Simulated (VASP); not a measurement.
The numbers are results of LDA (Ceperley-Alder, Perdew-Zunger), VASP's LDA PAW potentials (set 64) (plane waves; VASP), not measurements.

VASP ran on this input.

File POSCAR:
```
Y(NiP)2
1
   -1.9295000000     1.9295000000     4.6660000000
    1.9295000000    -1.9295000000     4.6660000000
    1.9295000000     1.9295000000    -4.6660000000
P Ni Y
2 2 1
Direct
  0.3750000000   0.3750000000   0.0000000000
  0.6250000000   0.6250000000   0.0000000000
  0.7500000000   0.2500000000   0.5000000000
  0.2500000000   0.7500000000   0.5000000000
  0.0000000000   0.0000000000   0.0000000000
```

### INCAR
```
! general
SYSTEM  = Y(NiP)2
PREC    = Accurate
ENCUT   = 300   ! plane-wave cut-off (eV)
LREAL   = .FALSE.
LASPH   = .TRUE.

! electronic loop
EDIFF   = 1E-6   ! SCF stop (eV)
NELM    = 100   ! most electronic steps
ALGO    = Normal
LMAXMIX = 4   ! l cut-off of mixed one-centre charges

! smearing
ISMEAR  = 0   ! Gaussian
SIGMA   = 0.2   ! width (eV)

! spin
ISPIN   = 2   ! spin-polarised
MAGMOM  = 0.0 0.0 2.0 2.0 0.0

! ions
ISIF    = 2   ! forces and stress, cell fixed

! output
LWAVE   = .FALSE.
LCHARG  = .FALSE.
LORBIT  = 11
```

KPOINTS:
```
Automatic mesh
0
Gamma
6 6 6
0 0 0
```

POTCAR, in this order: P Ni Y_sv (LDA.64 set). Program: vasp_std.

Task: What will the output report for the number of irreducible k-points (NKPTS), largest plane-wave count, number of space-group operations, FFT grid (NGX, NGY, NGZ)?

Result: 
- number of irreducible k-points (NKPTS) = 30
- largest plane-wave count = 841
- number of space-group operations = 16
- FFT grid (NGX, NGY, NGZ) = 32 × 32 × 32

The structure comes from a measured Ni2YP2 entry of the Crystallography Open Database, whose conditions weren't checked. The cell was not relaxed at this level. The k-mesh is coarse (spacing up to 0.38 per Å, 2π included), so the numbers may not be converged in it. The run is one of a series of settings (GGA removed, POTCAR P Ni Y_sv (LDA.64 set) against the base run), some of them coarse on purpose.
